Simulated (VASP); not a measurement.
Data:

```
SnS2
1.0
    1.84990    -3.20411     0.00000
    1.84990     3.20411     0.00000
    0.00000     0.00000     6.80414
Sn S
1 2
Direct
  0.00000   0.00000   0.00000
  0.33333   0.66667   0.21737
  0.66667   0.33333   0.78263
```

The numbers are results of PBE GGA, VASP's PBE PAW potentials (set 64) (plane waves; VASP), not measurements. Numerical set-up: 480 eV cut-off, 8×8×4 Γ-centred mesh, Gaussian smearing of 0.050 eV, potentials Sn_d S.

Without a dispersion term in the relaxation, distances and binding between the weakly bound layers, chains or molecules are unreliable, and so is what depends on them.

Each relaxation starts from this cell; other phases were not tried.

Problem. The cell is relaxed at 1 GPa. What happens?

Solution. The volume per atom goes from 26.89 to 24.14 Å³ (-10.2 %), and the cell becomes a = 3.684 Å, b = 3.684 Å, c = 6.161 Å, α = 90.00°, β = 90.00°, γ = 120.00°, space group P-3m1.

Problem. The cell is relaxed at 15 GPa. What happens?

Solution. The volume per atom goes from 26.89 to 18.69 Å³ (-30.5 %), and the cell becomes a = b = 3.554 Å, c = 5.126 Å, α = β = 90.00°, γ = 120.00°, space group P-3m1.

Failed runs are left out, and for metals the shear rows, which the mesh's noise covers.

The compound is SnS2 in the 1T layered structure.
